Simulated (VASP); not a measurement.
# TlIn (Fm-3m) in VASP: single point with r2SCAN

Aim: the single point of TlIn with r2SCAN.

Everything below comes from runs of VASP 6.6.1. Logs are shortened: lines on timing, memory, paths and dates and some standing lists are left out, and cuts for length are marked.

**1. The cell of the first run**

The structure is cubic, space group Fm-3m (No. 225). The conventional cell has a = 6.109 Å, b = 6.109 Å, c = 6.109 Å, α = 90.00°, β = 90.00°, γ = 90.00°. In (site symmetry m-3m) has 6 Tl at 3.05 Å within 4.0 Å. Within 4.0 Å of Tl (site symmetry m-3m) lie 6 In at 3.05 Å.

**2. Single point, r2SCAN**

POSCAR

```
TlIn
1.0
    0.0000000000      3.0546130000      3.0546130000
    3.0546130000      0.0000000000      3.0546130000
    3.0546130000      3.0546130000      0.0000000000
In Tl
1 1
Direct
    0.0000000000      0.0000000000      0.0000000000
    0.5000000000      0.5000000000      0.5000000000
```

INCAR.step1

```
SYSTEM = TlIn
PREC = Accurate ; ENCUT = 550
ISMEAR = -1 ; SIGMA = 0.1
LREAL = .False. ; LASPH = .True.
NELM = 120 ; NBANDS = 20
GGA = PE ; ALGO = Normal
EDIFF = 1E-5 ; LWAVE = .True.
LCHARG = .False. ; GGA_COMPAT = .False.
```

INCAR.step2

```
SYSTEM = TlIn
PREC = Accurate ; ENCUT = 550
EDIFF = 1E-6 ; ISMEAR = -1
SIGMA = 0.1 ; LREAL = .False.
LASPH = .True. ; NELM = 120
ALGO = Normal ; ISIF = 2
LWAVE = .False. ; LCHARG = .False.
METAGGA = R2SCAN ; LMIXTAU = .True.
NBANDS = 20 ; ISTART = 1
GGA_COMPAT = .False.
```

KPOINTS

```
regular mesh
0
Gamma
  10 10 10
  0 0 0
```

Potentials or basis: VASP PAW PBE potentials, release 64 (In_d, Tl_d).

Started as:

```console
cat potpaw_PBE.64/In_d/POTCAR potpaw_PBE.64/Tl_d/POTCAR > POTCAR
cp INCAR.step1 INCAR
mpirun -np 1 vasp_std > vasp.out
cp INCAR.step2 INCAR
mpirun -np 1 vasp_std > vasp.out
```

OUTCAR:

```text
SYSTEM = TlIn
   PREC = Accurate
   ENCUT = 550
   EDIFF = 1E-6
   ISMEAR = -1
   LREAL = .False.
   LASPH = .True.
   NELM = 120
   ISIF = 2
   METAGGA = R2SCAN
   ISTART = 1

 ion  position               nearest neighbor table
   1  0.000  0.000  0.000-   2 3.05   2 3.05   2 3.05   2 3.05   2 3.05   2 3.05
   2  0.500  0.500  0.500-   1 3.05   1 3.05   1 3.05   1 3.05   1 3.05   1 3.05

  LATTYP: Found a face centered cubic cell.
 ALAT       =     6.1092260000

  Lattice vectors:

 A1 = (   0.0000000000,   3.0546130000,   3.0546130000)
 A2 = (   3.0546130000,   0.0000000000,   3.0546130000)
 A3 = (   3.0546130000,   3.0546130000,   0.0000000000)

Analysis of symmetry for initial positions (statically):
=====================================================================
 Subroutine PRICEL returns:
 Original cell was already a primitive cell.

 Routine SETGRP: Setting up the symmetry group for a
 face centered cubic supercell.

 Subroutine GETGRP returns: Found 48 space group operations
 (whereof 48 operations were pure point group operations)
 out of a pool of 48 trial point group operations.

The static configuration has the point symmetry O_h .

Analysis of symmetry for dynamics (positions and initial velocities):
=====================================================================
 Subroutine PRICEL returns:
 Original cell was already a primitive cell.

 Routine SETGRP: Setting up the symmetry group for a
 face centered cubic supercell.

 Subroutine GETGRP returns: Found 48 space group operations
 (whereof 48 operations were pure point group operations)
 out of a pool of 48 trial point group operations.

The dynamic configuration has the point symmetry O_h .

 Subroutine INISYM returns: Found 48 space group operations
 (whereof 48 operations are pure point group operations),
 and found     1 'primitive' translations

----------------------------------------------------------------------------------------

                                     Primitive cell

  volume of cell :      57.0031

  direct lattice vectors                    reciprocal lattice vectors
     0.000000000  3.054613000  3.054613000    -0.163686857  0.163686857  0.163686857
     3.054613000  0.000000000  3.054613000     0.163686857 -0.163686857  0.163686857
     3.054613000  3.054613000  0.000000000     0.163686857  0.163686857 -0.163686857

  length of vectors
     4.319875132  4.319875132  4.319875132     0.283513952  0.283513952  0.283513952

  position of ions in fractional coordinates (direct lattice)
     0.000000000  0.000000000  0.000000000
     0.500000000  0.500000000  0.500000000

  ion indices of the primitive-cell ions
   primitive index   ion index
                 1           1
                 2           2

----------------------------------------------------------------------------------------

 KPOINTS: regular mesh

Automatic generation of k-mesh.
 Grid dimensions read from file:
 generate k-points for:   10   10   10

 Generating k-lattice:

  Cartesian coordinates                     Fractional coordinates (reciprocal lattice)
    -0.016368686  0.016368686  0.016368686     0.100000000  0.000000000  0.000000000
     0.016368686 -0.016368686  0.016368686     0.000000000  0.100000000  0.000000000
     0.016368686  0.016368686 -0.016368686     0.000000000  0.000000000  0.100000000

  Length of vectors
     0.028351395  0.028351395  0.028351395

  Shift w.r.t. Gamma in fractional coordinates (k-lattice)
     0.000000000  0.000000000  0.000000000

 Subroutine IBZKPT returns following result:
 ===========================================

 Found     47 irreducible k-points:

 Following reciprocal coordinates:
            Coordinates               Weight
  0.000000  0.000000  0.000000      1.000000
  0.100000  0.000000  0.000000      8.000000
  0.200000  0.000000  0.000000      8.000000
  0.300000  0.000000  0.000000      8.000000
  0.400000  0.000000  0.000000      8.000000
  0.500000  0.000000  0.000000      4.000000
[... 16 lines left out ...]
  0.300000  0.300000  0.000000      6.000000
  0.400000  0.300000  0.000000     24.000000
 [... further k-points ...]
   k-points           NKPTS =     47   k-points in BZ     NKDIM =     47   number of bands    NBANDS=     20
   number of dos      NEDOS =    301   number of ions     NIONS =      2
   total plane-waves  NPLWV =  46656
   dimension x,y,z NGX =    36 NGY =   36 NGZ =   36
   dimension x,y,z NGXF=    72 NGYF=   72 NGZF=   72
   ions per type =               1   1
   NGX,Y,Z   is equivalent  to a cutoff of  13.85, 13.85, 13.85 a.u.
   NGXF,Y,Z  is equivalent  to a cutoff of  27.71, 27.71, 27.71 a.u.
 SYSTEM =  TlIn
   PREC   = accura    normal or accurate (medium, high low for compatibility)
   ISTART =      1    job   : 0-new  1-cont  2-samecut
   ICHARG =      0    charge: 1-file 2-atom 10-const
   ISPIN  =      1    spin polarized calculation?
   LNONCOLLINEAR =      F non collinear calculations
   LSORBIT =      F    spin-orbit coupling
   LASPH  =      T    aspherical Exc in radial PAW
   ENCUT  =  550.0 eV  40.42 Ry    6.36 a.u.   8.26  8.26  8.26*2*pi/ulx,y,z
   NELM   =    120;   NELMIN=  2; NELMDL=  0     # of ELM steps
   EDIFF  = 0.1E-05   stopping-criterion for ELM
   LREAL  =      F    real-space projection
   EDIFFG = 0.1E-04   stopping-criterion for IOM
   NSW    =      0    number of steps for IOM
   IBRION =     -1    ionic relax: 0-MD 1-quasi-New 2-CG
   NFREE  =      0    steps in history (QN), initial steepest desc. (CG)
   ISIF   =      2    stress and relaxation
   ISYM   =      2    0-nonsym 1-usesym 2-fastsym
   POTIM  = 0.5000    time-step for ionic-motion
   TEBEG  =    0.0;   TEEND  =   0.0 temperature during run
   PSTRESS=    0.0 pullay stress
   NELECT =      26.0000    total number of electrons
   NUPDOWN=      -1.0000    fix difference up-down
   EMIN   =  10.00;   EMAX   =-10.00  energy-range for DOS
   EFERMI =   0.00;   METHOD = LEGACY
   ISMEAR =    -1;   SIGMA  =   0.10  broadening in eV -4-tet -1-fermi 0-gaus
   EFERMI_NEDOS =   21; number of points for ismear=-14 and -15
   IALGO  =     38    algorithm
   IMIX   =      4    mixing-type and parameters
     AMIX     =   0.40;   BMIX     =  1.00
     AMIX_MAG =   1.60;   BMIX_MAG =  1.00
  volume/ion in A,a.u.               =      28.50       192.34
  Fermi-wavevector in a.u.,A,eV,Ry     =   1.260181  2.381398 21.606831  1.588057
  Thomas-Fermi vector in A             =   2.393704
   LORBIT       =      0    0 simple, 1 ext, 2 COOP (PROOUT), +10 PAW based schemes
   METAGGA = R2SCAN    functional components
   LHFCALC =     F    Hartree Fock is set to
   AEXX    =    0.0000 exact exchange contribution
   IVDW    =     0    specifies the selected vdW correction
   LEPSILON=     F    determine dielectric tensor
   LRPA    =     F    only Hartree local field effects (RPA)
 non-spin polarized calculation
  energy-cutoff  :      550.00
  volume of cell :       57.00
 maximum number of plane-waves:      1695
 NGX is ok and might be reduce to    36
   NGX = 17   NGY = 17   NGZ = 17

 number of electron      26.0000003 magnetization

 Free energy of the ion-electron system (eV)
  ---------------------------------------------------
  ext. energy  EPLUGINS =         0.00000000
  ---------------------------------------------------
  free energy    TOTEN  =       -75.52993352 eV

  energy without entropy =      -75.49114709  energy(sigma->0) =      -75.51054031

 E-fermi :   6.4745     XC(G=0): -10.6496

 val. band max:        6.4649631381   @ k =   0.5000   0.2000   0.1000
 cond. band min:       6.4810163344   @ k =   0.5000   0.3000   0.0000
 fundamental gap:      0.0160531963
 Fermi energy:         6.4745440068

 k-point     1 :       0.0000    0.0000    0.0000
  band No.  band energies     occupation
      1      -8.8638      2.00000
      2      -8.8638      2.00000
      3      -8.7388      2.00000
      4      -8.7388      2.00000
      5      -8.7388      2.00000
      6      -5.5733      2.00000
[... 12 lines left out ...]
     19      14.3563      0.00000
     20      14.6706      0.00000

 k-point     2 :       0.1000    0.0000    0.0000
  band No.  band energies     occupation
      1      -8.8547      2.00000
      2      -8.8547      2.00000
      3      -8.7362      2.00000
      4      -8.7340      2.00000
      5      -8.7340      2.00000
      6      -5.5776      2.00000
[... 12 lines left out ...]
     19      13.8241      0.00000
     20      14.8983      0.00000

 k-point     3 :       0.2000    0.0000    0.0000
  band No.  band energies     occupation
      1      -8.8310      2.00000
      2      -8.8310      2.00000
      3      -8.7293      2.00000
      4      -8.7208      2.00000
      5      -8.7208      2.00000
      6      -5.5909      2.00000
[... 12 lines left out ...]
     19      14.1824      0.00000
     20      15.5474      0.00000

 k-point     4 :       0.3000    0.0000    0.0000
  band No.  band energies     occupation
      1      -8.8017      2.00000
      2      -8.8017      2.00000
      3      -8.7205      2.00000
      4      -8.7033      2.00000
      5      -8.7033      2.00000
      6      -5.6533      2.00000
[... 12 lines left out ...]
     19      15.5353      0.00000
     20      16.5706      0.00000

 k-point     5 :       0.4000    0.0000    0.0000
  band No.  band energies     occupation
      1      -8.7783      2.00000
      2      -8.7783      2.00000
      3      -8.7132      2.00000
      4      -8.6879      2.00000
      5      -8.6879      2.00000
      6      -5.7100      2.00000
[... 12 lines left out ...]
     19      17.3651      0.00000
     20      17.8981      0.00000
[... 353 lines left out ...]
      6      -5.7151      2.00000
[... 12 lines left out ...]
     19      16.0827      0.00000
     20      16.2663      0.00000

 k-point    22 :      -0.2000    0.2000    0.0000
  band No.  band energies     occupation
      1      -8.8275      2.00000
      2      -8.7778      2.00000
      3      -8.7207      2.00000
      4      -8.7068      2.00000
      5      -8.6947      2.00000
      6      -5.6937      2.00000
[... 12 lines left out ...]
     19      15.5514      0.00000
     20      15.8718      0.00000

 k-point    23 :       0.3000    0.3000    0.0000
  band No.  band energies     occupation
      1      -8.8416      2.00000
      2      -8.8077      2.00000
      3      -8.7582      2.00000
      4      -8.6839      2.00000
      5      -8.6839      2.00000
      6      -5.8062      2.00000
[... 12 lines left out ...]
     19      16.4970      0.00000
     20      18.8880      0.00000

 k-point    24 :       0.4000    0.3000    0.0000
  band No.  band energies     occupation
      1      -8.8299      2.00000
      2      -8.8151      2.00000
      3      -8.7565      2.00000
      4      -8.6768      2.00000
      5      -8.6753      2.00000
      6      -5.8420      2.00000
[... 12 lines left out ...]
     19      17.4893      0.00000
     20      19.5805      0.00000

 [... further k-points ...]
[... 5 lines left out ...]
  --------------------------------------------------------------------------------------
  -------------------------------------------------------------------------------------
  Total        0.6060575      0.6060575      0.6060575      0.0000000     -0.0000000      0.0000000
  in kB       17.0343599     17.0343599     17.0343599      0.0000000     -0.0000000      0.0000000
  external PRESSURE =      17.0343599 kB  Pullay stress =       0.0000000 kB

 VOLUME and BASIS-vectors are now :
 -----------------------------------------------------------------------------
  energy-cutoff  :      550.00
  volume of cell :       57.00
      direct lattice vectors                 reciprocal lattice vectors
     0.000000000  3.054613000  3.054613000    -0.163686857  0.163686857  0.163686857
     3.054613000  0.000000000  3.054613000     0.163686857 -0.163686857  0.163686857
     3.054613000  3.054613000  0.000000000     0.163686857  0.163686857 -0.163686857

 POSITION                                       TOTAL-FORCE (eV/Angst)
 -----------------------------------------------------------------------------------
      0.00000      0.00000      0.00000        -0.000000      0.000000     -0.000000
      3.05461      3.05461      3.05461         0.000000     -0.000000      0.000000
 -----------------------------------------------------------------------------------
    total drift:                                0.000000      0.000000      0.000000

  FREE ENERGIE OF THE ION-ELECTRON SYSTEM (eV)
  ---------------------------------------------------
  free  energy   TOTEN  =       -75.5299335216 eV

  energy  without entropy=      -75.4911470925  energy(sigma->0) =      -75.51054031
```

Run time: 3 min. Hardware: 1 thread of Intel Xeon 8481C, shared host; peak memory 0.25 GiB.

What came out:

```
Free energy            : -75.5299 eV
Pressure               : 1.7 GPa
Band gap on the k mesh : zero (bands 13 and 14 overlap by 5.26 eV)
```

Caveat: the PAW data sets were made with another functional, which shifts forces and pressure a little; spin-orbit coupling is left out, which moves the levels of the heavy elements.
